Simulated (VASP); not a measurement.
Computed with PBEsol GGA, VASP's PBE PAW potentials (set 64) (plane waves; VASP).

VASP ran on this input.

**KPOINTS**
```
Automatic mesh
0
Gamma
9 9 2
0 0 0
```

### POSCAR
```
TaSe2
1.0
  3.4204341252   0.0000000000   0.0000000000
 -1.7102170626   2.9621829824   0.0000000000
  0.0000000000   0.0000000000  13.4164737674
Ta Se
2 4
Cart
 -0.0000017102   1.9747896423   3.3541184418
  1.7102187728   0.9873933401  10.0623553255
 -0.0000017102   1.9747896423  11.7324159905
  1.7102187728   0.9873933401   1.6840577769
  1.7102187728   0.9873933401   5.0241791068
 -0.0000017102   1.9747896423   8.3922946606
```

**INCAR**
```
ENCUT=400   ! plane-wave cut-off (eV)
ISMEAR=1   ! Methfessel-Paxton
NSW=60   ! most ionic steps
LCHARG=.False.
LASPH=.True.
EDIFF=1E-6
LWAVE=.False.
ISIF=3   ! ions, shape and volume
IBRION=2
LORBIT=10
ALGO=Normal   ! blocked Davidson
PREC=Accurate
SYSTEM=TaSe2
LMAXMIX=6
NELM=100
GGA=PS
EDIFFG=-0.02   ! ionic stop
SIGMA=0.1
ISPIN=2   ! spin-polarised
LREAL=.False.   ! projection in real space or not
```

POTCAR, in this order: Ta_pv Se (PBE.64 set). Program: vasp_std. The INCAR's line for the spin-polarised start is left out here.

The run wrote:

### OSZICAR
```
...
DAV:   7    -0.454590507156E+02    0.56171E-07   -0.75228E-07  1796   0.411E-03
   3 F= -.45459051E+02 E0= -.45458719E+02  d E =-.126562E-02  mag=    -0.0004
       N       E                     dE             d eps       ncg     rms          rms(c)
DAV:   1    -0.454597044043E+02   -0.65363E-03   -0.18456E-02  2768   0.695E-01    0.880E-02
DAV:   2    -0.454595438333E+02    0.16057E-03   -0.11018E-03  2956   0.178E-01    0.388E-02
DAV:   3    -0.454595231311E+02    0.20702E-04   -0.54479E-05  3448   0.346E-02    0.229E-02
DAV:   4    -0.454595132330E+02    0.98980E-05   -0.43433E-05  3472   0.285E-02    0.783E-03
DAV:   5    -0.454595112926E+02    0.19404E-05   -0.76356E-06  2884   0.135E-02    0.430E-03
DAV:   6    -0.454595112886E+02    0.40027E-08   -0.16845E-06  1696   0.662E-03
   4 F= -.45459511E+02 E0= -.45459169E+02  d E =-.460573E-03  mag=    -0.0003
       N       E                     dE             d eps       ncg     rms          rms(c)
DAV:   1    -0.454623222313E+02   -0.28109E-02   -0.16644E-01  2688   0.208E+00    0.263E-01
DAV:   2    -0.454608766606E+02    0.14456E-02   -0.99395E-03  2936   0.534E-01    0.117E-01
DAV:   3    -0.454606917146E+02    0.18495E-03   -0.49196E-04  3416   0.104E-01    0.684E-02
DAV:   4    -0.454606070748E+02    0.84640E-04   -0.38622E-04  3452   0.849E-02    0.233E-02
DAV:   5    -0.454605900622E+02    0.17013E-04   -0.68777E-05  3328   0.404E-02    0.127E-02
DAV:   6    -0.454605906196E+02   -0.55740E-06   -0.18417E-05  3532   0.193E-02    0.589E-03
DAV:   7    -0.454605904817E+02    0.13783E-06   -0.73607E-07  1768   0.474E-03
   5 F= -.45460590E+02 E0= -.45460216E+02  d E =-.153977E-02  mag=    -0.0002
       N       E                     dE             d eps       ncg     rms          rms(c)
DAV:   1    -0.454683489887E+02   -0.77584E-02   -0.66758E-01  2688   0.417E+00    0.522E-01
DAV:   2    -0.454625012766E+02    0.58477E-02   -0.40104E-02  2876   0.107E+00    0.232E-01
DAV:   3    -0.454617735496E+02    0.72773E-03   -0.20147E-03  3432   0.209E-01    0.136E-01
DAV:   4    -0.454614441071E+02    0.32944E-03   -0.15242E-03  3420   0.169E-01    0.467E-02
DAV:   5    -0.454613744783E+02    0.69629E-04   -0.28961E-04  3404   0.823E-02    0.251E-02
DAV:   6    -0.454613764253E+02   -0.19470E-05   -0.61237E-05  3396   0.358E-02    0.112E-02
DAV:   7    -0.454613764373E+02   -0.11987E-07   -0.31611E-06  2620   0.891E-03
   6 F= -.45461376E+02 E0= -.45460928E+02  d E =-.232572E-02  mag=    -0.0001
       N       E                     dE             d eps       ncg     rms          rms(c)
DAV:   1    -0.454628599543E+02   -0.14835E-02   -0.54280E-02  2784   0.136E+00    0.149E-01
DAV:   2    -0.454622434602E+02    0.61649E-03   -0.34206E-03  2808   0.358E-01    0.732E-02
DAV:   3    -0.454621442195E+02    0.99241E-04   -0.23124E-04  3212   0.834E-02    0.345E-02
DAV:   4    -0.454621115195E+02    0.32700E-04   -0.78498E-05  3184   0.392E-02    0.165E-02
DAV:   5    -0.454621086584E+02    0.28611E-05   -0.16475E-05  3300   0.242E-02    0.110E-02
DAV:   6    -0.454621092624E+02   -0.60401E-06   -0.26482E-06  2296   0.869E-03
   7 F= -.45462109E+02 E0= -.45461631E+02  d E =-.732825E-03  mag=    -0.0001
       N       E                     dE             d eps       ncg     rms          rms(c)
DAV:   1    -0.454708145275E+02   -0.87059E-02   -0.48760E-01  2776   0.406E+00    0.448E-01
DAV:   2    -0.454652503582E+02    0.55642E-02   -0.30895E-02  2784   0.107E+00    0.220E-01
DAV:   3    -0.454643545205E+02    0.89584E-03   -0.21056E-03  3192   0.251E-01    0.103E-01
DAV:   4    -0.454640627834E+02    0.29174E-03   -0.68648E-04  3188   0.116E-01    0.504E-02
DAV:   5    -0.454640344707E+02    0.28313E-04   -0.14441E-04  3276   0.719E-02    0.330E-02
DAV:   6    -0.454640364838E+02   -0.20132E-05   -0.26751E-05  3272   0.263E-02    0.731E-03
DAV:   7    -0.454640368509E+02   -0.36702E-06   -0.22864E-06  2340   0.765E-03
   8 F= -.45464037E+02 E0= -.45463473E+02  d E =-.266041E-02  mag=    -0.0001
       N       E                     dE             d eps       ncg     rms          rms(c)
DAV:   1    -0.454938731214E+02   -0.29837E-01   -0.19605E+00  2776   0.813E+00    0.901E-01
DAV:   2    -0.454713804165E+02    0.22493E-01   -0.12553E-01  2784   0.216E+00    0.442E-01
DAV:   3    -0.454677774996E+02    0.36029E-02   -0.86228E-03  3184   0.509E-01    0.203E-01
DAV:   4    -0.454666467484E+02    0.11308E-02   -0.25963E-03  3160   0.228E-01    0.103E-01
DAV:   5    -0.454665312262E+02    0.11552E-03   -0.56957E-04  3260   0.144E-01    0.660E-02
DAV:   6    -0.454665345783E+02   -0.33521E-05   -0.11313E-04  3276   0.535E-02    0.143E-02
DAV:   7    -0.454665358053E+02   -0.12270E-05   -0.93503E-06  3040   0.152E-02    0.468E-03
DAV:   8    -0.454665356024E+02    0.20299E-06   -0.95569E-07  1788   0.620E-03
   9 F= -.45466536E+02 E0= -.45465818E+02  d E =-.515917E-02  mag=    -0.0001
       N       E                     dE             d eps       ncg     rms          rms(c)
DAV:   1    -0.455757472454E+02   -0.10921E+00   -0.79151E+00  2776   0.163E+01    0.183E+00
DAV:   2    -0.454840922568E+02    0.91655E-01   -0.51853E-01  2800   0.434E+00    0.890E-01
DAV:   3    -0.454696138413E+02    0.14478E-01   -0.36476E-02  3216   0.104E+00    0.401E-01
DAV:   4    -0.454653876656E+02    0.42262E-02   -0.93024E-03  3176   0.438E-01    0.215E-01
DAV:   5    -0.454649021634E+02    0.48550E-03   -0.23380E-03  3252   0.294E-01    0.133E-01
DAV:   6    -0.454648953510E+02    0.68124E-05   -0.51875E-04  3276   0.112E-01    0.302E-02
DAV:   7    -0.454649001122E+02   -0.47612E-05   -0.36991E-05  3092   0.307E-02    0.101E-02
DAV:   8    -0.454648998685E+02    0.24368E-06   -0.14651E-06  1972   0.747E-03
  10 F= -.45464900E+02 E0= -.45464035E+02  d E =-.352343E-02  mag=    -0.0003
       N       E                     dE             d eps       ncg     rms          rms(c)
DAV:   1    -0.455170507173E+02   -0.52151E-01   -0.36364E+00  2760   0.112E+01    0.125E+00
DAV:   2    -0.454766611067E+02    0.40390E-01   -0.23632E-01  2784   0.301E+00    0.637E-01
DAV:   3    -0.454699341300E+02    0.67270E-02   -0.14324E-02  3152   0.667E-01    0.302E-01
DAV:   4    -0.454672321369E+02    0.27020E-02   -0.72540E-03  3104   0.379E-01    0.131E-01
DAV:   5    -0.454670532513E+02    0.17889E-03   -0.89977E-04  3376   0.179E-01    0.906E-02
DAV:   6    -0.454670600266E+02   -0.67753E-05   -0.13782E-04  3192   0.628E-02    0.207E-02
DAV:   7    -0.454670588889E+02    0.11377E-05   -0.22483E-05  3148   0.219E-02    0.788E-03
DAV:   8    -0.454670589604E+02   -0.71541E-07   -0.11810E-06  1876   0.586E-03
  11 F= -.45467059E+02 E0= -.45466274E+02  d E =-.568252E-02  mag=    -0.0000
       N       E                     dE             d eps       ncg     rms          rms(c)
DAV:   1    -0.454671942441E+02   -0.13536E-03   -0.96937E-03  2792   0.575E-01    0.629E-02
DAV:   2    -0.454670868863E+02    0.10736E-03   -0.60461E-04  2800   0.151E-01    0.315E-02
DAV:   3    -0.454670689836E+02    0.17903E-04   -0.40769E-05  3248   0.352E-02    0.148E-02
DAV:   4    -0.454670631319E+02    0.58517E-05   -0.14619E-05  3212   0.170E-02    0.700E-03
DAV:   5    -0.454670627778E+02    0.35400E-06   -0.27197E-06  2276   0.102E-02
  12 F= -.45467063E+02 E0= -.45466272E+02  d E =-.568634E-02  mag=    -0.0000
       N       E                     dE             d eps       ncg     rms          rms(c)
DAV:   1    -0.454679462274E+02   -0.88310E-03   -0.46688E-02  2692   0.116E+00    0.153E-01
DAV:   2    -0.454674084706E+02    0.53776E-03   -0.27523E-03  3000   0.276E-01    0.690E-02
DAV:   3    -0.454673347268E+02    0.73744E-04   -0.16145E-04  3296   0.634E-02    0.360E-02
DAV:   4    -0.454673072150E+02    0.27512E-04   -0.11070E-04  3472   0.505E-02    0.132E-02
DAV:   5    -0.454673033114E+02    0.39037E-05   -0.14792E-05  3384   0.191E-02    0.810E-03
DAV:   6    -0.454673035357E+02   -0.22429E-06   -0.59314E-06  2920   0.113E-02
  13 F= -.45467304E+02 E0= -.45466515E+02  d E =-.240758E-03  mag=    -0.0000
```

File OUTCAR:
```
------------------------ aborting loop because EDIFF is reached ----------------------------------------
  FORCE on cell =-STRESS in cart. coord.  units (eV):
  Direction    XX          YY          ZZ          XY          YZ          ZX
  --------------------------------------------------------------------------------------
  Total       -0.0562865     -0.0562865      0.0924143      0.0000000      0.0000000      0.0000000
  in kB       -0.6826465     -0.6826465      1.1208077      0.0000000      0.0000000      0.0000000
  external PRESSURE =      -0.0814951 kB  Pullay stress =       0.0000000 kB
  volume of cell :      132.10
      direct lattice vectors                 reciprocal lattice vectors
     3.422311959  0.000000000 -0.000000000     0.292200130  0.168701816  0.000000000
    -1.711155979  2.963809234 -0.000000000    -0.000000000  0.337403632  0.000000000
     0.000000000 -0.000000000 13.024134832     0.000000000  0.000000000  0.076780532
  FREE ENERGIE OF THE ION-ELECTRON SYSTEM (eV)
  ---------------------------------------------------
  free  energy   TOTEN  =       -45.4673035357 eV

  energy  without entropy=      -45.4649379791  energy(sigma->0) =      -45.46651502

 total charge

# of ion       s       p       d       tot
------------------------------------------
    1        0.291   6.186   2.322   8.800
    2        0.291   6.186   2.322   8.800
    3        1.471   2.365   0.056   3.892
    4        1.471   2.365   0.056   3.892
    5        1.471   2.365   0.056   3.892
    6        1.471   2.365   0.056   3.892
--------------------------------------------------
tot          6.464  21.834   4.868  33.167

 magnetization (x)

# of ion       s       p       d       tot
------------------------------------------
    1       -0.000  -0.000  -0.000  -0.000
    2       -0.000  -0.000  -0.000  -0.000
    3       -0.000  -0.000  -0.000  -0.000
    4       -0.000  -0.000  -0.000  -0.000
    5       -0.000  -0.000  -0.000  -0.000
    6       -0.000  -0.000  -0.000  -0.000
--------------------------------------------------
tot         -0.000  -0.000  -0.000  -0.000

 reached required accuracy - stopping structural energy minimisation
```
(Selected blocks of OUTCAR.)

CONTCAR:
```
TaSe2
   1.00000000000000
     3.4223119585944937    0.0000000000000000   -0.0000000000000000
    -1.7111559792972468    2.9638092340316060   -0.0000000000000000
     0.0000000000000000   -0.0000000000000000   13.0241348316971202
  Ta              Se
     2     4
Direct
     0.3333330000000032    0.6666669999999968    0.2500000000000000
     0.6666669999999968    0.3333330000000032    0.7500000000000000
     0.3333330000000032    0.6666669999999968    0.8781650551123152
     0.6666669999999968    0.3333330000000032    0.1218349448876847
     0.6666669999999968    0.3333330000000032    0.3781650551123154
     0.3333330000000032    0.6666669999999968    0.6218349448876848
```

File OUTCAR:
```
 val. band max:        3.8522276023   @ k =   0.2222   0.2222   0.0000

 cond. band min:       3.8775826403   @ k =   0.2222   0.2222   0.5000


 Fermi energy:         3.8566536668

 spin component 1

 k-point     1 :       0.0000    0.0000    0.0000
  band No.  band energies     occupation
      1     -30.6184      1.00000
      2     -30.6184      1.00000
      3     -30.5320      1.00000
      4     -30.5320      1.00000
      5     -30.5320      1.00000
      6     -30.5320      1.00000
      7     -10.4052      1.00000
      8     -10.1742      1.00000
      9      -9.2366      1.00000
     10      -8.8520      1.00000
     11      -2.2435      1.00000
     12      -1.1625      1.00000
     13       1.2011      1.00000
     14       1.9432      1.00000
     15       1.9432      1.00000
     16       1.9689      1.00000
     17       1.9689      1.00000
     18       3.0205      1.00000
     19       3.0206      1.00000
     20       3.0962      1.00000
     21       3.0962      1.00000
     22       3.6221      1.00224
     23       4.1602     -0.00008
     24       5.0897     -0.00000
     25       7.1697      0.00000
     26       7.1698      0.00000
     27       7.1856      0.00000
     28       7.1857      0.00000

 k-point     2 :       0.1111   -0.0000    0.0000
  band No.  band energies     occupation
      1     -30.6130      1.00000
      2     -30.6130      1.00000
      3     -30.5591      1.00000
      4     -30.5591      1.00000
      5     -30.5382      1.00000
      6     -30.5382      1.00000
      7     -10.2426      1.00000
      8     -10.0138      1.00000
      9      -9.1573      1.00000
     10      -8.7909      1.00000
     11      -2.0277      1.00000
     12      -0.9552      1.00000
     13       1.0370      1.00000
     14       1.3652      1.00000
     15       1.4078      1.00000
     16       2.0780      1.00000
     17       2.1198      1.00000
     18       2.3888      1.00000
...
```

TaSe2 is a metal in this run: the lines "val. band max" and "cond. band min" only give the mesh's levels next to the Fermi energy, and their difference is no band gap. Energy and stress use the plane-wave basis of the starting cell. The run has a spin-polarised start. Without a dispersion term in the relaxation, distances and binding between the weakly bound layers, chains or molecules are unreliable, and so is what depends on them. Other spin orders were not tried in this run. Unless said otherwise, spin-orbit coupling is left out, though it shifts the bands of the heavy elements here.

The structure comes from a computed database's TaSe2 entry (P6_3/mmc); how it stands against other phases isn't given here. This run relaxes it. Symmetry was kept, so distortions that lower it aren't found. The start is the result of an earlier pass.
